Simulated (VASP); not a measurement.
VASP runs on V2O3 (space group R-3c) share one base input (PBE GGA + U (Dudarev), plane waves, VASP's PBE PAW potentials (set 64)) and change the settings named in each case.

### INCAR
```
SYSTEM = V2O3
PREC = Accurate; ENCUT = 400; LREAL = .FALSE.
LASPH = .TRUE.
EDIFF = 1E-6; NELM = 100; ALGO = Normal
LMAXMIX = 4
ISMEAR = -1; SIGMA = 0.1
GGA = PE
MAGMOM = 4*2.0 6*0.0
ISPIN = 2
LDAUL = 2 -1
LDAUU = 3.25 0
LDAUJ = 0 0
LDAU = .TRUE.; LDAUTYPE = 2
ISIF = 2
LWAVE = .FALSE.; LCHARG = .FALSE.; LORBIT = 11
```

File KPOINTS:
```
Automatic mesh
0
Gamma
6 6 6
0 0 0
```

POSCAR:
```
V2O3
4.5005950
  0.5495355614   0.3172744937   1.0000000000
 -0.5495355614   0.3172744937   1.0000000000
  0.0000000000  -0.6345489874   1.0000000000
V O
4 6
Cartesian
  0.0000000000  -0.0000000000   1.0564800000
  0.0000000000  -0.0000000000   0.4435200000
  0.0000000000  -0.0000000000   1.9435200000
  0.0000000000   0.0000000000   2.5564800000
 -0.2131098907   0.3172744937   1.7500000000
 -0.1682128353  -0.3431958198   1.7500000000
  0.3813227261   0.0259213261   1.7500000000
  0.2131098907  -0.3172744937   1.2500000000
  0.1682128353   0.3431958198   1.2500000000
 -0.3813227261  -0.0259213261   1.2500000000
```

POTCAR, in this order: V_sv O (PBE.64 set). Program: vasp_std.

```json
[
 {"change": "base run", "E(σ→0) (eV/atom)": "-7.9016", "pressure (GPa)": "23.61", "gap on the mesh (eV)": "0.00", "moment (μB)": "8.00", "−TS (eV)": "-0.0098"},
 {"change": "ISPIN removed, LDAU removed, LDAUJ removed, LDAUL removed, LDAUTYPE removed, LDAUU removed, the spin start removed", "E(σ→0) (eV/atom)": "-8.7280", "pressure (GPa)": "-0.30", "gap on the mesh (eV)": "0.00", "moment (μB)": "-", "−TS (eV)": "-0.3791"},
 {"change": "MAGMOM = 0.1 0.1 0.1 0.1 0.0 0.0 0.0 0.0 0.0 0.0", "E(σ→0) (eV/atom)": "-7.9016", "pressure (GPa)": "23.58", "gap on the mesh (eV)": "0.00", "moment (μB)": "8.00", "−TS (eV)": "-0.0098"},
 {"change": "MAGMOM = 0.5 0.5 0.5 0.5 0.0 0.0 0.0 0.0 0.0 0.0", "E(σ→0) (eV/atom)": "-7.9016", "pressure (GPa)": "23.63", "gap on the mesh (eV)": "0.00", "moment (μB)": "8.00", "−TS (eV)": "-0.0098"},
 {"change": "MAGMOM = 3.0 3.0 3.0 3.0 0.0 0.0 0.0 0.0 0.0 0.0", "E(σ→0) (eV/atom)": "-7.9016", "pressure (GPa)": "23.63", "gap on the mesh (eV)": "0.00", "moment (μB)": "8.00", "−TS (eV)": "-0.0098"},
 {"change": "MAGMOM = 2.0 -2.0 -2.0 2.0 0.0 0.0 0.0 0.0 0.0 0.0", "E(σ→0) (eV/atom)": "-7.9083", "pressure (GPa)": "22.65", "gap on the mesh (eV)": "1.19", "moment (μB)": "0.00", "−TS (eV)": "-0.0009"},
 {"change": "MAGMOM = 2.0 -2.0 2.0 -2.0 0.0 0.0 0.0 0.0 0.0 0.0", "E(σ→0) (eV/atom)": "-7.8991", "pressure (GPa)": "22.80", "gap on the mesh (eV)": "1.23", "moment (μB)": "0.00", "−TS (eV)": "-0.0007"},
 {"change": "MAGMOM = 2.0 -2.0 -2.0 -2.0 0.0 0.0 0.0 0.0 0.0 0.0", "E(σ→0) (eV/atom)": "-7.9027", "pressure (GPa)": "___", "gap on the mesh (eV)": "0.67", "moment (μB)": "___", "−TS (eV)": "-0.0025"},
 {"change": "MAGMOM = 2.0 -2.0 2.0 2.0 0.0 0.0 0.0 0.0 0.0 0.0", "E(σ→0) (eV/atom)": "-7.9027", "pressure (GPa)": "23.08", "gap on the mesh (eV)": "0.67", "moment (μB)": "4.00", "−TS (eV)": "-0.0025"},
 {"change": "ENCUT = 160", "E(σ→0) (eV/atom)": "-5.3155", "pressure (GPa)": "-705.74", "gap on the mesh (eV)": "0.46", "moment (μB)": "8.00", "−TS (eV)": "-0.0072"},
 {"change": "ENCUT = 200", "E(σ→0) (eV/atom)": "-7.9044", "pressure (GPa)": "-261.28", "gap on the mesh (eV)": "0.12", "moment (μB)": "8.00", "−TS (eV)": "-0.0070"},
 {"change": "ENCUT = 240", "E(σ→0) (eV/atom)": "-8.1354", "pressure (GPa)": "-104.27", "gap on the mesh (eV)": "0.00", "moment (μB)": "8.00", "−TS (eV)": "-0.0099"},
 {"change": "ENCUT = 280", "E(σ→0) (eV/atom)": "-7.9895", "pressure (GPa)": "-36.54", "gap on the mesh (eV)": "0.00", "moment (μB)": "8.00", "−TS (eV)": "-0.0093"}
]
```

**Question.** What belongs in the gaps?

**Answer.** 
- MAGMOM = 2.0 -2.0 -2.0 -2.0 0.0 0.0 0.0 0.0 0.0 0.0, pressure (GPa): 23.09
- MAGMOM = 2.0 -2.0 -2.0 -2.0 0.0 0.0 0.0 0.0 0.0 0.0, moment (μB): -4.00

Energies of different potentials or functionals have different zeros. The huge negative pressures at low ENCUT are Pulay stress from the incomplete plane-wave basis, not the crystal's own pressure; energies and gaps there aren't converged either.

Left out are runs that ran out of time, are held back, or changed the cell or the kind of run, fixed moments of cells without a moment, rows past the twelfth, gaps on odd meshes, pressures of charged cells and columns that move by less than the noise.

The structure was generated: V2O3 was put into an ordered model structure, which need not be its known phase. The cell was not relaxed at this level, its lattice was scaled by up to 2.5 %. A gapless solution with U can be a metastable orbital state.
